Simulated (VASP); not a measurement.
Output of a VASP run:

File OUTCAR:
```
 ion  position               nearest neighbor table
   1  0.250  0.500  0.281-   3 3.13   3 3.13   2 3.32   2 3.32   2 3.32   2 3.32
   2  0.750  0.000  0.280-   4 3.15   4 3.15   1 3.32   1 3.32   1 3.32   1 3.32
   3  0.250  0.000  0.370-   5 3.06   5 3.06   1 3.13   1 3.13   4 3.32   4 3.32   4 3.32   4 3.32
  LATTYP: Found a simple orthorhombic cell.
 ALAT       =     3.0048406256
 B/A-ratio  =     1.9683400086
 C/A-ratio  =    10.2297097316
 Subroutine PRICEL returns:
 Original cell was already a primitive cell.
 Subroutine GETGRP returns: Found  8 space group operations
The static configuration has the point symmetry C_2h.
 The point group associated with its full space group is D_2h.
The dynamic configuration has the point symmetry C_2h.
 Subroutine INISYM returns: Found  8 space group operations
 Subroutine IBZKPT returns following result:
 Found     15 irreducible k-points:

 Following reciprocal coordinates:
            Coordinates               Weight
  0.000000  0.000000  0.000000      1.000000
  0.200000  0.000000  0.000000      2.000000
  0.400000  0.000000  0.000000      2.000000
  0.000000  0.111111  0.000000      2.000000
  0.200000  0.111111  0.000000      4.000000
  0.400000  0.111111  0.000000      4.000000
  0.000000  0.222222  0.000000      2.000000
  0.200000  0.222222  0.000000      4.000000
  0.400000  0.222222  0.000000      4.000000
  0.000000  0.333333  0.000000      2.000000
  0.200000  0.333333  0.000000      4.000000
  0.400000  0.333333  0.000000      4.000000
  0.000000  0.444444  0.000000      2.000000
  0.200000  0.444444  0.000000      4.000000
  0.400000  0.444444  0.000000      4.000000
   k-points           NKPTS =     15   k-points in BZ     NKDIM =     15   number of bands    NBANDS=     86
   number of dos      NEDOS =    301   number of ions     NIONS =     12
   total plane-waves  NPLWV =  72000
   dimension x,y,z NGX =    30 NGY =   16 NGZ =  150
   dimension x,y,z NGXF=    60 NGYF=   32 NGZF=  300
   ions per type =              12
   PREC   = normal    normal or accurate (medium, high low for compatibility)
   ISTART =      1    job   : 0-new  1-cont  2-samecut
   ICHARG =      0    charge: 1-file 2-atom 10-const
   ISPIN  =      1    spin polarized calculation?
   LNONCOLLINEAR =      F non collinear calculations
   LSORBIT =      F    spin-orbit coupling
   INIWAV =      1    electr: 0-lowe 1-rand  2-diag
   ENCUT  =  400.0 eV  29.40 Ry    5.42 a.u.   9.65  4.90 50.13*2*pi/ulx,y,z
   NELM   =    100;   NELMIN=  4; NELMDL=  0     # of ELM steps
   EDIFF  = 0.1E-05   stopping-criterion for ELM
   LREAL  =      F    real-space projection
   NLSPLINE    = F    spline interpolate recip. space projectors
   LMAXMIX     =    4 max onsite mixed and CHGCAR
   VOSKOWN=      0    Vosko Wilk Nusair interpolation
   EDIFFG = 0.1E-04   stopping-criterion for IOM
   NSW    =      0    number of steps for IOM
   NBLOCK =      1;   KBLOCK =      1    inner block; outer block
   IBRION =     -1    ionic relax: 0-MD 1-quasi-New 2-CG
   NFREE  =      0    steps in history (QN), initial steepest desc. (CG)
   ISIF   =      2    stress and relaxation
   ISYM   =      2    0-nonsym 1-usesym 2-fastsym
   TEIN   =    0.0    initial temperature
   TEBEG  =    0.0;   TEEND  =   0.0 temperature during run
   SMASS  =  -3.00    Nose mass-parameter (am)
   PSTRESS=    0.0 pullay stress
   NELECT =     144.0000    total number of electrons
   EFERMI =   0.00;   METHOD = LEGACY
   ISMEAR =     1;   SIGMA  =   0.10  broadening in eV -4-tet -1-fermi 0-gaus
   IALGO  =     38    algorithm
   LDIAG  =      T    sub-space diagonalisation (order eigenvalues)
   IMIX   =      4    mixing-type and parameters
     AMIX     =   0.40;   BMIX     =  1.00
     AMIX_MAG =   1.60;   BMIX_MAG =  1.00
     AMIN     =   0.10
   GGA     = PE    functional components
   VOSKOWN =     0    Vosko Wilk Nusair interpolation
   LHFCALC =     F    Hartree Fock is set to
   LHFONE  =     F    Hartree Fock one center treatment
   AEXX    =    0.0000 exact exchange contribution
...
```

### OSZICAR
```
       N       E                     dE             d eps       ncg     rms          rms(c)
DAV:   1    -0.823041055275E+01   -0.82304E+01   -0.23441E-04  3740   0.207E-01    0.261E-02
DAV:   2    -0.823038475590E+01    0.25797E-04   -0.73491E-04  3896   0.384E-01    0.269E-02
DAV:   3    -0.823030923549E+01    0.75520E-04   -0.14968E-04  2970   0.175E-01    0.248E-03
DAV:   4    -0.823030953015E+01   -0.29466E-06   -0.28428E-06  2042   0.111E-02
   1 F= -.82303095E+01 E0= -.82290076E+01  d E =-.390569E-02
```

File OUTCAR:
```
------------------------ aborting loop because EDIFF is reached ----------------------------------------
  FORCE on cell =-STRESS in cart. coord.  units (eV):
  Direction    XX          YY          ZZ          XY          YZ          ZX
  --------------------------------------------------------------------------------------
  Total       -6.0367990     -5.4694247     -1.0595919      0.0000000      0.0000000      0.0000000
  in kB      -17.7047395    -16.0407427     -3.1075737      0.0000000      0.0000000      0.0000000
  external PRESSURE =     -12.2843520 kB  Pullay stress =       0.0000000 kB
  volume of cell :      546.30
      direct lattice vectors                 reciprocal lattice vectors
     5.914548023  0.000000000  0.000000000     0.169074627  0.000000000  0.000000000
     0.000000000  3.004840626  0.000000000     0.000000000  0.332796352  0.000000000
     0.000000000  0.000000000 30.738647390     0.000000000  0.000000000  0.032532336
 POSITION                                       TOTAL-FORCE (eV/Angst)
 -----------------------------------------------------------------------------------
      1.47864      1.50242      8.63170         0.000000     -0.000000     -0.021585
      4.43591      0.00000      8.60912         0.000000     -0.000000      0.006413
      1.47864      0.00000     11.37799         0.000000     -0.000000     -0.014995
      4.43591      1.50242     11.37620        -0.000000     -0.000000     -0.007059
      1.47864      1.50242     14.04398        -0.000000      0.000000     -0.000983
      4.43591      0.00000     14.06069         0.000000     -0.000000     -0.028641
      1.47864      0.00000     16.67796         0.000000     -0.000000      0.028641
      4.43591      1.50242     16.69467         0.000000     -0.000000      0.000983
      1.47864      1.50242     19.36245        -0.000000      0.000000      0.007059
      4.43591      0.00000     19.36065         0.000000     -0.000000      0.014995
      1.47864      0.00000     22.12953         0.000000     -0.000000     -0.006413
      4.43591      1.50242     22.10695         0.000000     -0.000000      0.021585
 -----------------------------------------------------------------------------------
    total drift:                                0.000000     -0.000000     -0.000000
  FREE ENERGIE OF THE ION-ELECTRON SYSTEM (eV)
  ---------------------------------------------------
  free  energy   TOTEN  =        -8.2303095302 eV

  energy  without entropy=       -8.2264038443  energy(sigma->0) =       -8.22900763

 total charge

# of ion       s       p       d       tot
------------------------------------------
    1        0.556   0.212   9.491  10.258
    2        0.556   0.210   9.491  10.257
    3        0.547   0.254   9.484  10.285
    4        0.547   0.251   9.484  10.282
    5        0.538   0.269   9.483  10.290
    6        0.539   0.268   9.483  10.289
    7        0.539   0.268   9.483  10.289
    8        0.538   0.269   9.483  10.290
    9        0.547   0.251   9.484  10.282
   10        0.547   0.254   9.484  10.285
   11        0.556   0.210   9.491  10.257
   12        0.556   0.212   9.491  10.258
--------------------------------------------------
tot          6.565   2.929 113.831 123.325
```
(Selected blocks of OUTCAR.)

File POSCAR:
```
Cd(100) slab
1
    5.9145480227     0.0000000000     0.0000000000
    0.0000000000     3.0048406256     0.0000000000
    0.0000000000     0.0000000000    30.7386473897
Cd
12
Direct
  0.2500000000   0.5000000000   0.2808092387
  0.7500000000   0.0000000000   0.2800746949
  0.2500000000   0.0000000000   0.3701527022
  0.7500000000   0.5000000000   0.3700942524
  0.2500000000   0.5000000000   0.4568834361
  0.7500000000   0.0000000000   0.4574269642
  0.2500000000   0.0000000000   0.5425730358
  0.7500000000   0.5000000000   0.5431165639
  0.2500000000   0.5000000000   0.6299057476
  0.7500000000   0.0000000000   0.6298472978
  0.2500000000   0.0000000000   0.7199253051
  0.7500000000   0.5000000000   0.7191907613
```

Question: Reconstruct the remaining input files.

Answer: This is not unique; one that fits is the input of the run itself, PBE GGA, plane waves, VASP's PBE PAW potentials (set 64).

**INCAR**
```
SYSTEM = Cd(100) slab
PREC = Normal; ENCUT = 400; LREAL = .FALSE.
LASPH = .TRUE.
EDIFF = 1E-6; NELM = 100; NELMIN = 4
ALGO = Normal; LMAXMIX = 4
ISMEAR = 1; SIGMA = 0.1
GGA = PE
LWAVE = .FALSE.; LCHARG = .FALSE.; LORBIT = 11
LVHAR = .TRUE.
DIPOL = 0.5 0.5 0.5
LDIPOL = .TRUE.; IDIPOL = 3
```

**KPOINTS**
```
Automatic mesh
0
Gamma
5 9 1
0 0 0
```

POTCAR, in this order: Cd (PBE.64 set). Program: vasp_std. Read from the step before: WAVECAR.

The cell is a thin slab with vacuum, built from Cd (hcp): (100) face.
